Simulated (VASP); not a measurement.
Method: HSE06 screened hybrid, VASP's PBE PAW potentials (set 64) (plane waves; VASP).

Input for VASP

**KPOINTS**
```
Automatic mesh
0
Gamma
1 1 1
0 0 0
```

**POSCAR**
```
Mg31O32
1.0
  8.4869590160   0.0000000000   0.0000000000
  0.0000000000   8.4869590160   0.0000000000
  0.0000000000   0.0000000000   8.4869590160
Mg O
31 32
Cart
  4.2423988652   8.4847636434   0.0007817474
  6.3487096969   2.1350753857   0.0034401651
  6.3491313570   8.4847114206   2.1383247843
  8.4857513905   8.4854975090   0.0013345828
  2.1351587896   2.1338941894   0.0029666988
  4.2418151933   4.2410398654   0.0025061421
  6.3488630520   6.3483132787   0.0015950365
  2.1352373669   8.4836415096   2.1377509462
  4.2413500129   2.1764769190   2.1831213711
  6.3031037504   4.2405945623   2.1849970009
  4.2423782546   8.4829001185   4.2446165933
  6.3057476868   2.1763959797   4.2476391661
  6.3489644287   8.4837041509   6.3521665312
  8.4845755028   4.2418815307   0.0033719172
  2.1349428542   6.3480910969   0.0008011587
  8.4851977844   2.1344665771   2.1396001391
  2.1783401960   4.2397463629   2.1823474690
  4.2419602541   6.3045354096   2.1800148165
  8.4866487735   8.4839436623   4.2448313643
  2.1792973782   2.1765832852   4.2461580432
  6.3060384288   6.3037717123   4.2455719652
  2.1359648156   8.4834409364   6.3509063383
  4.2416011810   2.1777600122   6.3089120843
  6.3053257560   4.2409413250   6.3103472460
  8.4850100139   6.3474669685   2.1377032461
  8.4853931067   4.2404976947   4.2462901665
  2.1797081750   6.3018359626   4.2440290021
  8.4856480448   2.1340654537   6.3534385575
  2.1772439746   4.2400116262   6.3101758884
  4.2420725459   6.3024740919   6.3070816721
  8.4857782806   6.3480948838   6.3513054180
  6.3640999704   2.1184081660   2.1244007254
  8.4845585925   4.2408395851   2.0997841107
  8.4857861946   2.0933801586   4.2464760852
  2.1195003782   2.1176132740   2.1234278382
  4.2411725522   4.2404328909   1.9927059073
  6.3646274621   6.3632489041   2.1226892444
  8.4854914841   8.4844366646   2.1127546385
  4.2419279671   1.9859389867   4.2458316330
  6.4955663884   4.2402387058   4.2480377196
  8.4858472218   6.3867400514   4.2446174437
  6.3647045933   2.1179967844   6.3694567446
  8.4853600178   4.2409535480   6.3934501942
  8.4854471194   2.1096524878   0.0031215867
  2.1191216247   6.3629590431   2.1214818523
  4.2423082024   8.4843089495   2.0981423271
  1.9883097737   4.2392240211   4.2462049464
  4.2427518972   6.4923934446   4.2435968546
  6.3891831252   8.4831583563   4.2455343671
  2.1194053047   2.1176038408   6.3686413456
  4.2414030080   4.2402249952   6.4996622186
  6.3644500855   6.3627660496   6.3675220591
  8.4861429805   8.4842885485   6.3769832761
  4.2418079259   2.0941456696   0.0024593094
  6.3878686293   4.2414249179   0.0033549390
  8.4850260288   6.3739770950   0.0011403876
  2.0966017667   8.4831030112   4.2443579363
  2.1196943154   6.3625774507   6.3669172284
  4.2423328027   8.4827419241   6.3909536686
  2.0945256121   4.2409193523   0.0030129477
  4.2420728446   6.3874947134   0.0013132381
  6.3743062762   8.4850142523   0.0016003638
  2.1102393347   8.4842871210   0.0010442770
```

INCAR:
```
SYSTEM = Mg31O32
PREC = Normal; ENCUT = 400; LREAL = Auto
LASPH = .TRUE.; ISYM = 0; NELECT = 256.0
EDIFF = 1E-5; NELM = 50; NELMIN = 4
ALGO = Normal
ISMEAR = 0; SIGMA = 0.05
GGA = PE; LHFCALC = .TRUE.; AEXX = 0.25
HFSCREEN = 0.2; PRECFOCK = Fast
ISIF = 0
LWAVE = .FALSE.; LCHARG = .FALSE.
```

POTCAR, in this order: Mg O (PBE.64 set). Program: vasp_gam. Read from the step before: WAVECAR.

What VASP printed:

### OUTCAR
```
 ion  position               nearest neighbor table
   1  0.500  1.000  0.000-  54 2.10  59 2.10  61 2.10  46 2.10  62 2.13  63 2.13  13 3.00   7 3.00
                            22 3.00   5 3.00   2 3.00  15 3.00   8 3.00   3 3.00  23 3.08  18 3.08
   2  0.748  0.252  0.000-  55 2.11  54 2.11  42 2.12  32 2.12  44 2.14  62 2.14   6 2.98  14 3.00
                             1 3.00   3 3.02  16 3.02   4 3.02  28 3.02  13 3.02  24 3.03   9 3.03
   3  0.748  1.000  0.252-  46 2.11  49 2.11  32 2.12  37 2.12  38 2.14  62 2.14  11 2.98  19 3.00
                             1 3.00   2 3.02  16 3.02  25 3.02   7 3.02   4 3.02   9 3.03  18 3.03
   4  1.000  1.000  0.000-  44 2.11  53 2.11  38 2.11  62 2.11  63 2.11  56 2.11  28 3.02   5 3.02
                             8 3.02  13 3.02  15 3.02   2 3.02   3 3.02   7 3.02  16 3.02  31 3.02
   5  0.252  0.251  0.000-  54 2.11  60 2.11  35 2.12  50 2.12  63 2.14  44 2.14   6 2.98   1 3.00
                            14 3.00   4 3.02   8 3.02  28 3.02  16 3.02  22 3.02  17 3.03  29 3.03
   6  0.500  0.500  0.000-  51 1.99  36 1.99  55 2.15  61 2.15  54 2.15  60 2.15   2 2.98   5 2.98
                            15 2.98   7 2.98  18 3.00  24 3.00  17 3.00  29 3.00  23 3.00  10 3.00
   7  0.748  0.748  0.000-  61 2.11  55 2.11  52 2.12  37 2.12  56 2.14  62 2.14   6 2.98  14 3.00
                             1 3.00  13 3.02  25 3.02   3 3.02   4 3.02  31 3.02  18 3.03  24 3.03
   8  0.252  1.000  0.252-  57 2.11  46 2.11  45 2.12  35 2.12  38 2.14  63 2.14  11 2.98  19 3.00
                             1 3.00   5 3.02  15 3.02   4 3.02  25 3.02  16 3.02  18 3.03   9 3.03
   9  0.500  0.256  0.257-  39 2.07  36 2.07  35 2.12  32 2.12  46 2.18  54 2.18  20 2.92  10 2.92
                            17 2.92  12 2.92  11 3.00   6 3.00   8 3.03   5 3.03   3 3.03   2 3.03
  10  0.743  0.500  0.257-  36 2.07  40 2.07  32 2.12  37 2.12  33 2.18  55 2.18  21 2.92  18 2.92
                             9 2.92  12 2.92  26 3.00   6 3.00   2 3.03  16 3.03  25 3.03   7 3.04
  11  0.500  1.000  0.500-  39 1.99  48 1.99  57 2.15  59 2.15  46 2.15  49 2.15  22 2.98   3 2.98
                             8 2.98  13 2.98   9 3.00  21 3.00  18 3.00  30 3.00  20 3.00  27 3.00
  12  0.743  0.256  0.500-  40 2.07  39 2.07  42 2.12  32 2.12  34 2.18  49 2.18  23 2.92  10 2.92
                            24 2.92   9 2.92  26 3.00  11 3.00  13 3.03  28 3.03  16 3.03   3 3.03
  13  0.748  1.000  0.748-  59 2.11  49 2.11  52 2.12  42 2.12  62 2.14  53 2.14  11 2.98   1 3.00
                            19 3.00   7 3.02  31 3.02   4 3.02  28 3.02   2 3.02  12 3.03  21 3.03
  14  1.000  0.500  0.000-  33 2.10  55 2.10  43 2.10  60 2.10  56 2.13  44 2.13  25 3.00   7 3.00
                             2 3.00  15 3.00  16 3.00  28 3.00  31 3.00   5 3.00  24 3.08  17 3.08
  15  0.252  0.748  0.000-  61 2.11  60 2.11  45 2.12  58 2.12  63 2.14  56 2.14   6 2.98  14 3.00
                             1 3.00  22 3.02   8 3.02  31 3.02   4 3.02  25 3.02  29 3.03  18 3.03
  16  1.000  0.251  0.252-  33 2.11  34 2.11  32 2.12  35 2.12  44 2.14  38 2.14  26 2.98  19 3.00
                            14 3.00   2 3.02   3 3.02   5 3.02   4 3.02   8 3.02  17 3.03  12 3.03
  17  0.257  0.500  0.257-  36 2.07  47 2.07  35 2.12  45 2.12  60 2.18  33 2.18  27 2.92   9 2.92
                            20 2.92  18 2.92   6 3.00  26 3.00   5 3.03  16 3.03  25 3.03  15 3.03
  18  0.500  0.743  0.257-  48 2.07  36 2.07  37 2.12  45 2.12  61 2.18  46 2.18  10 2.92  27 2.92
                            17 2.92  21 2.92   6 3.00  11 3.00   7 3.03   8 3.03  15 3.03   3 3.03
  19  1.000  1.000  0.500-  34 2.10  57 2.10  41 2.10  49 2.10  38 2.13  53 2.13  31 3.00  22 3.00
                             8 3.00  16 3.00  25 3.00   3 3.00  13 3.00  28 3.00  20 3.08  12 3.08
  20  0.257  0.256  0.500-  39 2.07  47 2.07  50 2.12  35 2.12  57 2.18  34 2.18  23 2.92   9 2.92
                            17 2.92  29 2.92  11 3.00  26 3.00  22 3.03  16 3.03  28 3.03   8 3.03
  21  0.743  0.743  0.500-  48 2.07  40 2.07  52 2.12  37 2.12  49 2.18  41 2.18  10 2.92  30 2.92
                            24 2.92  18 2.92  26 3.00  11 3.00  31 3.03  13 3.03  25 3.03   3 3.03
  22  0.252  1.000  0.748-  59 2.11  57 2.11  58 2.12  50 2.12  53 2.14  63 2.14  11 2.98  19 3.00
                             1 3.00  15 3.02  31 3.02   4 3.02  28 3.02   5 3.02  20 3.03  23 3.03
  23  0.500  0.257  0.743-  51 2.07  39 2.07  50 2.12  42 2.12  54 2.18  59 2.18  20 2.92  12 2.92
                            29 2.92  24 2.92   6 3.00  11 3.00  22 3.03   5 3.03  13 3.03   2 3.03
  24  0.743  0.500  0.744-  40 2.07  51 2.07  52 2.12  42 2.12  55 2.18  43 2.18  30 2.92  23 2.92
                            12 2.92  21 2.92   6 3.00  26 3.00   7 3.03   2 3.03  28 3.03  31 3.03
  25  1.000  0.748  0.252-  33 2.11  41 2.11  37 2.12  45 2.12  56 2.14  38 2.14  26 2.98  14 3.00
                            19 3.00   7 3.02   3 3.02   8 3.02  15 3.02   4 3.02  21 3.03  17 3.03
  26  1.000  0.500  0.500-  40 1.99  47 1.99  41 2.15  33 2.15  34 2.15  43 2.15  31 2.98  16 2.98
                            28 2.98  25 2.98  21 3.00  29 3.00  27 3.00  10 3.00  12 3.00  17 3.00
  27  0.257  0.743  0.500-  47 2.07  48 2.07  45 2.12  58 2.12  41 2.18  57 2.18  17 2.92  30 2.92
                            18 2.92  29 2.92  26 3.00  11 3.00  25 3.03   8 3.03  31 3.03  22 3.03
  28  1.000  0.251  0.749-  43 2.11  34 2.11  50 2.12  42 2.12  44 2.14  53 2.14  26 2.98  14 3.00
                            19 3.00   4 3.02   5 3.02   2 3.02  13 3.02  22 3.02  29 3.03  12 3.03
  29  0.257  0.500  0.744-  47 2.07  51 2.07  50 2.12  58 2.12  43 2.18  60 2.18  23 2.92  30 2.92
                            20 2.92  27 2.92  26 3.00   6 3.00  28 3.03  15 3.03   5 3.03  31 3.03
  30  0.500  0.743  0.743-  51 2.07  48 2.07  58 2.12  52 2.12  59 2.18  61 2.18  24 2.92  27 2.92
                            21 2.92  29 2.92  11 3.00   6 3.00  22 3.03  15 3.03  13 3.03   7 3.03
  31  1.000  0.748  0.748-  41 2.11  43 2.11  58 2.12  52 2.12  53 2.14  56 2.14  26 2.98  19 3.00
                            14 3.00  13 3.02  22 3.02  15 3.02   7 3.02   4 3.02  21 3.03  29 3.03
  32  0.750  0.250  0.250-   3 2.12   2 2.12  16 2.12  10 2.12   9 2.12  12 2.12
  33  1.000  0.500  0.247-  14 2.10  16 2.11  25 2.11  26 2.15  17 2.18  10 2.18
  34  1.000  0.247  0.500-  19 2.10  16 2.11  28 2.11  26 2.15  12 2.18  20 2.18
  35  0.250  0.250  0.250-   5 2.12   8 2.12  16 2.12   9 2.12  17 2.12  20 2.12
  36  0.500  0.500  0.235-   6 1.99  10 2.07  17 2.07  18 2.07   9 2.07
  37  0.750  0.750  0.250-  25 2.12   7 2.12   3 2.12  18 2.12  10 2.12  21 2.12
  38  1.000  1.000  0.249-   4 2.11  19 2.13   3 2.14   8 2.14  25 2.14  16 2.14
  39  0.500  0.234  0.500-  11 1.99  20 2.07   9 2.07  23 2.07  12 2.07
  40  0.765  0.500  0.501-  26 1.99  24 2.07  10 2.07  21 2.07  12 2.07
  41  1.000  0.753  0.500-  19 2.10  31 2.11  25 2.11  26 2.15  21 2.18  27 2.18
  42  0.750  0.250  0.750-  28 2.12   2 2.12  13 2.12  12 2.12  24 2.12  23 2.12
  43  1.000  0.500  0.753-  14 2.10  28 2.11  31 2.11  26 2.15  29 2.18  24 2.18
...
```

File OSZICAR:
```
       N       E                     dE             d eps       ncg     rms          rms(c)
DAV:   1    -0.440719446970E+03   -0.44072E+03   -0.78272E+00   333   0.786E+00    0.164E+00
DAV:   2    -0.440794216747E+03   -0.74770E-01   -0.26046E-01   333   0.112E+00    0.106E+00
DAV:   3    -0.440776626684E+03    0.17590E-01   -0.14296E-02   360   0.287E-01    0.672E-01
DAV:   4    -0.440772269333E+03    0.43574E-02   -0.49462E-03   360   0.160E-01    0.436E-01
DAV:   5    -0.440770763798E+03    0.15055E-02   -0.50766E-04   369   0.805E-02    0.257E-01
DAV:   6    -0.440770216761E+03    0.54704E-03   -0.22701E-04   351   0.593E-02    0.146E-01
DAV:   7    -0.440770038344E+03    0.17842E-03   -0.69717E-05   360   0.334E-02    0.842E-02
DAV:   8    -0.440769976666E+03    0.61678E-04   -0.22876E-05   225   0.189E-02    0.504E-02
DAV:   9    -0.440769955808E+03    0.20858E-04   -0.12815E-05   207   0.138E-02    0.303E-02
DAV:  10    -0.440769948954E+03    0.68543E-05   -0.39536E-06   198   0.729E-03
   1 F= -.44076995E+03 E0= -.44076995E+03  d E =-.736033E-18
```

File OUTCAR:
```
------------------------ aborting loop because EDIFF is reached ----------------------------------------
  volume of cell :      611.30
      direct lattice vectors                 reciprocal lattice vectors
     8.486959016  0.000000000  0.000000000     0.117827834  0.000000000  0.000000000
     0.000000000  8.486959016  0.000000000     0.000000000  0.117827834  0.000000000
     0.000000000  0.000000000  8.486959016     0.000000000  0.000000000  0.117827834
  FREE ENERGIE OF THE ION-ELECTRON SYSTEM (eV)
  ---------------------------------------------------
  free  energy   TOTEN  =      -440.7699489539 eV

  energy  without entropy=     -440.7699489539  energy(sigma->0) =     -440.76994895

  exchange ACFDT corr.  =         0.00000000  see jH, gK, PRB 81, 115126
```
(Selected blocks of OUTCAR.)

The cell is charged, with a uniform compensating background. The supercell is sampled at Γ alone, which is coarse: total energies, pressure and levels can be off, energies of defects by several tenths of an eV.

The cell is a supercell with a defect, built from MgO (rock salt): vac_Mg, charge -2. The cell's shape comes from a PBE relaxation. The run is not spin-polarised, so no state with unpaired spins was tried.
